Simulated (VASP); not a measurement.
Here is the system:

```yaml
crystal:
  lattice:
    - [1.26269, -2.18705, 0.00000]
    - [1.26269, 2.18705, 0.00000]
    - [0.00000, 0.00000, 4.17824]
  atoms:
    - { symbol: B, position: [0.66667, 0.33333, 0.50030] }
    - { symbol: B, position: [0.33333, 0.66667, 0.00030] }
    - { symbol: N, position: [0.66667, 0.33333, 0.87470] }
    - { symbol: N, position: [0.33333, 0.66667, 0.37470] }
```

All values below come from LDA (Ceperley-Alder, Perdew-Zunger), VASP's LDA PAW potentials (set 64) (plane waves; VASP). Run with 600 eV cut-off, 18×18×8 Γ-centred mesh, Gaussian smearing of 0.050 eV, potentials B N.

Each row applies one change to this cell, which was relaxed at other settings and keeps the small stress of the first row; at a fixed cut-off the stress holds a Pulay part, so it need not integrate to ΔE exactly. Stress is in GPa, positive when the cell is compressed; gaps are those on the k-mesh, and 0.00 means metallic.

```csv
change,ΔE (meV/atom),σxx,σyy,σzz,"largest shear component, with its sign (GPa)",gap (eV)
none,0.0,-0.31,-0.31,-0.22,0.00,4.91
shear strain γ_xy = +0.5 % with the ions relaxed,0.2,-0.30,-0.29,-0.22,-2.11,4.89
shear strain γ_xy = -0.5 % with the ions relaxed,0.2,-0.30,-0.29,-0.22,2.11,4.89
shear strain γ_xy = +1.0 % with the ions relaxed,0.8,-0.28,-0.24,-0.22,-4.20,4.87
shear strain γ_xy = -1.0 % with the ions relaxed,0.8,-0.28,-0.24,-0.22,4.20,4.87
shear strain γ_xy = +1.5 % with the ions relaxed,1.7,-0.27,-0.16,-0.23,-6.30,4.85
shear strain γ_xy = -1.5 % with the ions relaxed,1.7,-0.27,-0.16,-0.23,6.30,4.85
shear strain γ_xy = +2.0 % with the ions relaxed,3.0,-0.24,-0.05,-0.24,-8.39,4.82
shear strain γ_xy = -2.0 % with the ions relaxed,3.0,-0.24,-0.05,-0.24,8.39,4.82
shear strain γ_xy = +2.5 % with the ions relaxed,4.7,-0.21,0.10,-0.25,-10.49,4.80
shear strain γ_xy = -2.5 % with the ions relaxed,4.7,-0.21,0.10,-0.25,10.49,4.80
shear strain γ_xy = +3.0 % with the ions relaxed,6.8,-0.17,0.27,-0.26,-12.59,4.78
shear strain γ_xy = -3.0 % with the ions relaxed,6.8,-0.17,0.27,-0.26,12.59,4.78
```

Failed runs are left out, and for metals the shear rows, which the mesh's noise covers.

The compound is BN in the wurtzite structure, a metastable high-pressure form.
